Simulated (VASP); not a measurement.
# A VASP study of PtS2 (r2SCAN + rVV10): structure first, properties next, part 2 of 6

What structure does PtS2 take at this level, and what are its properties? Left out of this account: 1 further run (core levels: core levels are not valid at this level). The start is a cell from a database of measured crystal structures.

VASP 6.6.1; r2SCAN with rVV10; plane waves and PAW (Pt, S).

So far, gap on the k-mesh (eV): step 2 (relaxing cell and atoms (r2SCAN + rVV10)) 0.910.

## (3) Second relaxation

A relaxation keeps the plane waves of the cell it began with, so it is repeated from the new cell, on a basis made for it.

INCAR

```
SYSTEM = PtS2
PREC = Accurate
ENCUT = 400
EDIFF = 1E-06
NELM = 100
ISMEAR = 0
SIGMA = 0.05
LREAL = .FALSE.
ALGO = Normal
METAGGA = R2SCAN
LUSE_VDW = .TRUE.
IVDW_NL = 2
BPARAM = 11.95
CPARAM = 0.0093
LASPH = .TRUE.
NBANDS = 17
LORBIT = 11
LWAVE = .FALSE.
LCHARG = .FALSE.
KPAR = 2
IBRION = 2
NSW = 60
ISIF = 3
EDIFFG = -0.01
```

POSCAR

```
PtS2
1.0
    3.5556818404      0.0000000000      0.0000000000
   -1.7778409202      3.0793108016      0.0000000000
    0.0000000000      0.0000000000      5.1109145942
Pt S
1 2
Direct
    0.0000000000      0.0000000000      0.0000000000
    0.3333333333      0.6666666667      0.2396725093
    0.6666666667      0.3333333333      0.7603274907
```

KPOINTS

```
Automatic mesh
0
Gamma
7 7 5
0 0 0
```

The projector-augmented-wave data sets are Pt and S (PBE family, release 64).

Run with:

```bash
mpirun -np 2 vasp_std
```

Output:

```text
[banner, memory and clock lines left out]
running    2 mpi-ranks, on    1 nodes
 distrk:  each k-point on    1 cores,    2 groups
 distr:  one band on    1 cores,    1 groups

 POSCAR found type information on POSCAR PtS
 POSCAR found :  2 types and       3 ions
 [... a notice as in an earlier step ...]

 [... a notice as in an earlier step ...]

 LDA part: xc-table for (None), standard interpolation
 POSCAR, INCAR and KPOINTS ok, starting setup
 FFT: planning ... GRIDC
 FFT: planning ... GRID_SOFT
 FFT: planning ... GRID
 WAVECAR not read
 entering main loop
       N       E                     dE             d eps       ncg     rms          rms(c)
Total rVV10 correction in eV:      0.4202846    25.2607970
Total rVV10 correction in eV:      0.4202846    25.2607970
DAV:   1     0.364633177519E+02    0.36463E+02   -0.89920E+03  1112   0.939E+02
DAV:   2    -0.715256256733E+02   -0.10799E+03   -0.10541E+03  1376   0.208E+02
DAV:   3    -0.754708707161E+02   -0.39452E+01   -0.39270E+01  1358   0.422E+01
DAV:   4    -0.755078431756E+02   -0.36972E-01   -0.36958E-01  1451   0.447E+00
DAV:   5    -0.755084531590E+02   -0.60998E-03   -0.60992E-03  1426   0.543E-01    0.184E+01
Total rVV10 correction in eV:      0.4168263    25.2607964
Total rVV10 correction in eV:      0.4168263    25.2607964
DAV:   6    -0.687571307746E+02    0.67513E+01   -0.10950E+01  1159   0.316E+01    0.135E+01
Total rVV10 correction in eV:      0.4215956    25.2607964
Total rVV10 correction in eV:      0.4215956    25.2607964
DAV:   7    -0.683928682375E+02    0.36426E+00   -0.15684E+00  1121   0.136E+01    0.675E+00
Total rVV10 correction in eV:      0.4277945    25.2607964
Total rVV10 correction in eV:      0.4277945    25.2607964
DAV:   8    -0.684265311050E+02   -0.33663E-01   -0.13937E-01  1252   0.268E+00    0.144E+00
Total rVV10 correction in eV:      0.4304571    25.2607964
Total rVV10 correction in eV:      0.4304571    25.2607964
DAV:   9    -0.684153525175E+02    0.11179E-01   -0.33889E-02  1294   0.205E+00    0.281E-01
Total rVV10 correction in eV:      0.4310617    25.2607964
Total rVV10 correction in eV:      0.4310617    25.2607964
DAV:  10    -0.684158251151E+02   -0.47260E-03   -0.42220E-03  1292   0.441E-01    0.194E-01
Total rVV10 correction in eV:      0.4316987    25.2607964
Total rVV10 correction in eV:      0.4316987    25.2607964
DAV:  11    -0.684159462100E+02   -0.12109E-03   -0.16904E-04  1426   0.114E-01    0.108E-01
Total rVV10 correction in eV:      0.4318035    25.2607964
Total rVV10 correction in eV:      0.4318035    25.2607964
DAV:  12    -0.684159349095E+02    0.11300E-04   -0.21192E-05  1383   0.377E-02    0.251E-02
Total rVV10 correction in eV:      0.4318684    25.2607964
Total rVV10 correction in eV:      0.4318684    25.2607964
DAV:  13    -0.684159359625E+02   -0.10529E-05   -0.10256E-05  1223   0.180E-02    0.760E-03
Total rVV10 correction in eV:      0.4318737    25.2607964
Total rVV10 correction in eV:      0.4318737    25.2607964
DAV:  14    -0.684159363045E+02   -0.34200E-06   -0.65681E-07   688   0.684E-03
Total rVV10 correction in eV:      0.4318690    25.2607964
Total rVV10 correction in eV:      0.4318690    25.2607964
Total rVV10 correction in eV:      0.4318735    25.2607964
Total rVV10 correction in eV:      0.4318735    25.2607964
   1 F= -.68415936E+02 E0= -.68415936E+02  d E =-.684159E+02
 curvature:   0.00 expect dE= 0.000E+00 dE for cont linesearch  0.000E+00
 trial: gam= 0.00000 g(F)=  0.529E-09 g(S)=  0.324E-05 ort = 0.000E+00 (trialstep = 0.100E+01)
 search vector abs. value=  0.324E-05
 reached required accuracy - stopping structural energy minimisation
```

Run time: 53 s. Hardware: 2 MPI ranks of AMD EPYC 9R14 (Zen 4), shared host; peak memory 0.46 GiB.

OUTCAR, selected parts (step 3):

```text
  LATTYP: Found a hexagonal cell.
 ALAT       =     3.5556818404
 C/A-ratio  =     1.4373936768

The static configuration has the point symmetry D_3d.

 Found     32 irreducible k-points:

   ENCUT  =  400.0 eV  29.40 Ry    5.42 a.u.   5.80  5.80  8.33*2*pi/ulx,y,z

   NELECT =      22.0000    total number of electrons

 E-fermi :   6.4925

 k-point     1 :       0.0000    0.0000    0.0000
  band No.  band energies     occupation
    ...
      7       2.3213      2.00000
      8       4.1431      2.00000
      9       5.1443      2.00000
     10       5.1443      2.00000
     11       6.2375      2.00000
     12       8.4935      0.00000
     13       8.4935      0.00000
     14      11.3782      0.00000
     15      12.1905      0.00000
     16      14.7522      0.00000
    ...

 k-point     2 :       0.1429    0.0000    0.0000
  band No.  band energies     occupation
    ...
      7       2.1385      2.00000
      8       3.5984      2.00000
      9       4.9300      2.00000
     10       5.1108      2.00000
     11       6.0509      2.00000
     12       7.9656      0.00000
     13       8.3984      0.00000
     14      12.4399      0.00000
     15      13.0801      0.00000
     16      14.4234      0.00000
    ...

  Total       -0.0045058     -0.0045058      0.0126936      0.0000000      0.0000000      0.0000000
  in kB       -0.1290059     -0.1290059      0.3634297      0.0000000      0.0000000      0.0000000
  external PRESSURE =       0.0351393 kB  Pullay stress =       0.0000000 kB

  energy-cutoff  :      400.00
  volume of cell :       55.96
      direct lattice vectors                 reciprocal lattice vectors
     3.555681840  0.000000000  0.000000000     0.281240011  0.162373996  0.000000000
    -1.777840920  3.079310802  0.000000000     0.000000000  0.324747992  0.000000000
     0.000000000  0.000000000  5.110914594     0.000000000  0.000000000  0.195659697

 POSITION                                       TOTAL-FORCE (eV/Angst)
 -----------------------------------------------------------------------------------
      0.00000      0.00000      0.00000         0.000000      0.000000      0.000000
     -0.00000      2.05287      1.22495        -0.000000      0.000000      0.000074
      1.77784      1.02644      3.88597         0.000000      0.000000     -0.000074
 -----------------------------------------------------------------------------------
    total drift:                                0.000000     -0.000000      0.000000

  FREE ENERGIE OF THE ION-ELECTRON SYSTEM (eV)
  ---------------------------------------------------
  free  energy   TOTEN  =       -68.4159363045 eV

  energy  without entropy=      -68.4159363045  energy(sigma->0) =      -68.41593630

 total charge
# of ion       s       p       d       tot
------------------------------------------
    1        0.687   0.781   7.951   9.420
    2        1.352   2.288   0.000   3.640
    3        1.352   2.288   0.000   3.640
--------------------------------------------------
tot          3.392   5.356   7.951  16.700

[... 4 parts as in an earlier step ...]

[... 7 further parts left out ...]
```

CONTCAR:

```
PtS2
   1.00000000000000
     3.5556818404000001    0.0000000000000000    0.0000000000000000
    -1.7778409202000001    3.0793108016000001    0.0000000000000000
     0.0000000000000000    0.0000000000000000    5.1109145941999996
  Pt              S
     1     2
Direct
     0.0000000000000000    0.0000000000000000    0.0000000000000000
     0.3333333332999970    0.6666666667000030    0.2396725093000001
     0.6666666667000030    0.3333333332999970    0.7603274906999999
```

Little changed from the start: no atom moved by 0.005 Å and no cell edge by 0.1 %.

This step gave:

```
free energy (TOTEN)             : -68.4159 eV
pressure                        : 0.003514 GPa
SCF cycles over all ionic steps : 14
gap on the k-mesh               : 0.9094 eV
```

It ends with forces under 0.001 eV/Å and a pressure of 0.00 GPa. The volume moved by under 0.01 %: the run met its threshold at the first step.

## (4) Single point with fields (r2SCAN + rVV10)

A single point on the relaxed cell gives a clean self-consistent state, with density, ELF and potential written out.

Changes to INCAR since step 3:

```diff
@@ -18,7 +18,5 @@
 LWAVE = .FALSE.
-LCHARG = .FALSE.
-KPAR = 2
-IBRION = 2
-NSW = 60
-ISIF = 3
-EDIFFG = -0.01
+LCHARG = .TRUE.
+ISIF = 2
+LELF = .TRUE.
+LVHAR = .TRUE.
```

POSCAR is that of step 3.

KPOINTS is that of step 3.

Run with:

```bash
mpirun -np 2 vasp_std
```

Output:

```text
[banner, memory and clock lines left out]
running    2 mpi-ranks, on    1 nodes
 distrk:  each k-point on    2 cores,    1 groups
 distr:  one band on    1 cores,    2 groups

 POSCAR found type information on POSCAR PtS
 POSCAR found :  2 types and       3 ions
 [... a notice as in an earlier step ...]

 [... a notice as in an earlier step ...]

 LDA part: xc-table for (None), standard interpolation
|                                                                             |
|           W    W    AA    RRRRR   N    N  II  N    N   GGGG   !!!           |
|           W    W   A  A   R    R  NN   N  II  NN   N  G    G  !!!           |
|           W    W  A    A  R    R  N N  N  II  N N  N  G       !!!           |
|           W WW W  AAAAAA  RRRRR   N  N N  II  N  N N  G  GGG   !            |
|           WW  WW  A    A  R   R   N   NN  II  N   NN  G    G                |
|           W    W  A    A  R    R  N    N  II  N    N   GGGG   !!!           |
|                                                                             |
|     The number of bands has been changed from the values supplied in        |
|     The orbitals not found in the WAVECAR file will be initialized with     |
|     random numbers, which is usually adequate. For correlated               |
|     calculations, however, you should redo the groundstate calculation.     |
|     I found NBANDS = 17. Now, NBANDS = 18.                                  |
|                                                                             |

 POSCAR, INCAR and KPOINTS ok, starting setup
 FFT: planning ... GRIDC
 FFT: planning ... GRID_SOFT
 FFT: planning ... GRID
 WAVECAR not read
 entering main loop
       N       E                     dE             d eps       ncg     rms          rms(c)
Total rVV10 correction in eV:      0.4202846    25.2607970
DAV:   1     0.329742739324E+02    0.32974E+02   -0.90698E+03  1184   0.894E+02
DAV:   2    -0.711553265929E+02   -0.10413E+03   -0.10126E+03  1394   0.200E+02
DAV:   3    -0.754671856687E+02   -0.43119E+01   -0.42849E+01  1490   0.410E+01
DAV:   4    -0.755078248291E+02   -0.40639E-01   -0.40620E-01  1478   0.440E+00
DAV:   5    -0.755084538042E+02   -0.62898E-03   -0.62893E-03  1452   0.531E-01    0.184E+01
Total rVV10 correction in eV:      0.4168268    25.2607964
DAV:   6    -0.687592542653E+02    0.67492E+01   -0.99401E+00  1222   0.298E+01    0.134E+01
Total rVV10 correction in eV:      0.4215609    25.2607964
DAV:   7    -0.683933743864E+02    0.36588E+00   -0.14718E+00  1206   0.128E+01    0.676E+00
Total rVV10 correction in eV:      0.4278902    25.2607964
DAV:   8    -0.684255057071E+02   -0.32131E-01   -0.12220E-01  1340   0.242E+00    0.139E+00
Total rVV10 correction in eV:      0.4305002    25.2607964
DAV:   9    -0.684153675097E+02    0.10138E-01   -0.28687E-02  1280   0.187E+00    0.267E-01
Total rVV10 correction in eV:      0.4311091    25.2607964
DAV:  10    -0.684158317684E+02   -0.46426E-03   -0.38519E-03  1372   0.402E-01    0.181E-01
Total rVV10 correction in eV:      0.4317490    25.2607964
DAV:  11    -0.684159486162E+02   -0.11685E-03   -0.15603E-04  1366   0.103E-01    0.117E-01
Total rVV10 correction in eV:      0.4318079    25.2607964
DAV:  12    -0.684159346121E+02    0.14004E-04   -0.17719E-05  1466   0.367E-02    0.221E-02
Total rVV10 correction in eV:      0.4318703    25.2607964
DAV:  13    -0.684159358617E+02   -0.12495E-05   -0.87477E-06  1258   0.162E-02    0.755E-03
Total rVV10 correction in eV:      0.4318749    25.2607964
DAV:  14    -0.684159362319E+02   -0.37024E-06   -0.38462E-07   684   0.444E-03
Total rVV10 correction in eV:      0.4318675    25.2607964
Total rVV10 correction in eV:      0.4318721    25.2607964
   1 F= -.68415936E+02 E0= -.68415936E+02  d E =-.222297E-13
```

It took 46 s on 2 MPI ranks; peak memory 0.34 GiB.

OUTCAR, selected parts (step 4):

```text
The static configuration has the point symmetry D_3d.

 Found     32 irreducible k-points:

   k-points           NKPTS =     32   k-points in BZ     NKDIM =     32   number of bands    NBANDS=     18

   NELECT =      22.0000    total number of electrons

 E-fermi :   6.4741

 k-point     1 :       0.0000    0.0000    0.0000
  band No.  band energies     occupation
    ...
      7       2.3215      2.00000
      8       4.1432      2.00000
      9       5.1442      2.00000
     10       5.1442      2.00000
     11       6.2374      2.00000
     12       8.4935      0.00000
     13       8.4935      0.00000
     14      11.3782      0.00000
     15      12.1905      0.00000
     16      14.7523      0.00000
    ...

 k-point     2 :       0.1429    0.0000    0.0000
  band No.  band energies     occupation
    ...
      7       2.1386      2.00000
      8       3.5985      2.00000
      9       4.9300      2.00000
     10       5.1107      2.00000
     11       6.0508      2.00000
     12       7.9656      0.00000
     13       8.3984      0.00000
     14      12.4399      0.00000
     15      13.0801      0.00000
     16      14.4234      0.00000
    ...

  Total       -0.0068641     -0.0068641      0.0094975     -0.0000000      0.0000000      0.0000000
  in kB       -0.1965242     -0.1965242      0.2719213     -0.0000000      0.0000000      0.0000000
  external PRESSURE =      -0.0403757 kB  Pullay stress =       0.0000000 kB

 POSITION                                       TOTAL-FORCE (eV/Angst)
 -----------------------------------------------------------------------------------
      0.00000      0.00000      0.00000        -0.000000      0.000000      0.000000
     -0.00000      2.05287      1.22495        -0.000000      0.000000     -0.000111
      1.77784      1.02644      3.88597         0.000000      0.000000      0.000111
 -----------------------------------------------------------------------------------
    total drift:                                0.000000     -0.000000      0.000000

  FREE ENERGIE OF THE ION-ELECTRON SYSTEM (eV)
  ---------------------------------------------------
  free  energy   TOTEN  =       -68.4159362319 eV

  energy  without entropy=      -68.4159362319  energy(sigma->0) =      -68.41593623

[... 8 parts as in an earlier step ...]

[... 5 further parts left out ...]
```

Numbers from this step:

| Quantity | Value |
| --- | --- |
| SCF cycles | 14 |
| bands | 18 |
| Fermi energy | 6.474 eV |
| pressure | -0.004038 GPa |
| gap on the k-mesh | 0.9095 eV |

Valence electrons inside each PAW sphere by angular momentum. Sphere charges, by row:

```
atom  s (e)  p (e)  d (e)  tot (e)
 Pt1  0.687  0.781  7.951     9.42
  S2  1.352  2.288      0     3.64
  S3  1.352  2.288      0     3.64
```

Valence density in the ac plane at fractional y = 0.000, with atoms of Pt within 0.2 Å of it. It is the smooth field of the valence electrons, not physical close to the nuclei.

Ten even steps from '_' (0.0 e/Å³) to '@' (3.6 e/Å³), each cell a mean:
```
%%##++--..__________..--++##
**++==::..__________..::==**
==--::....__________....::==
::....______......____......
____________....____________
____________________________
____________________________
____________________________
____________________________
____________________________
____________________________
____________________________
____________________________
____________________________
______________..____________
......______......______....
----::....__________....::--
**++--::..__________..::==++
%%##++--..__________..--++##
@@%%**--..__________::==**%%
```
Columns run along a (3.6 Å), rows up along c (5.1 Å). Atoms in or near the plane, at fractional coordinates: Pt at (0.00, 0.00).

ELF in the ac plane at fractional y = 0.000, with atoms of Pt within 0.2 Å of it. It is the smooth field of the valence electrons, not physical close to the nuclei.

Ten even steps from '0' (0.00) to '9' (0.68), each cell a mean:
```
00144322334310
11244455544421
44445677765444
65446899986445
44347999986434
22246899986322
11125899975211
00013567642100
00001222211000
00000000000000
00001122110000
00012456542100
00125789874210
22236899985322
43347999986433
65446899986445
55445788875445
11244555554421
00144333334310
10144321234300
```
Columns run along a (3.6 Å), rows up along c (5.1 Å). Atoms in or near the plane, at fractional coordinates: Pt at (0.00, 0.00).

Electrostatic potential energy in the ac plane at fractional y = 0.000, with atoms of Pt within 0.2 Å of it. With pseudopotentials it is smooth inside the atoms' cores, unlike the true potential.

Ten even steps from '0' (-64 eV) to '9' (5 eV), each cell a mean:
```
00147999997310
01368999998521
34579999998753
77899988899987
99999988899999
99999998999999
99999999999999
99999999999999
99999999999999
99999999999999
99999999999999
99999999999999
99999999999999
99999998999999
99999988899999
78899988899988
45689999999865
11368999998531
00148999997410
00147999997300
```
Columns run along a (3.6 Å; values clipped at the 3rd and 97th percentile), rows up along c (5.1 Å). Atoms in or near the plane, at fractional coordinates: Pt at (0.00, 0.00).

In this run the pressure is 0.00 GPa, small enough to go on.

(Part 2 of 6 ends here.)

[Lines on the potential files, build, host, timing and source positions are cut from VASP's logs without a mark.]

[Logs are printed without paths, hosts, clocks, repeated set-up lines and the standing remarks that a program may print on its own settings, such as how far it seeks lower states.]

[Hosts, paths, dates, database ids (printed as entryN), source tags and the programs' standing remarks are cut or masked in the printed files.]

[A measured line is paired with the nearest computed mode of its activity, which favours agreement.]

[In band tables of VASP the shares of atoms and orbitals are scaled to a sum of 1 inside the atoms' spheres.]
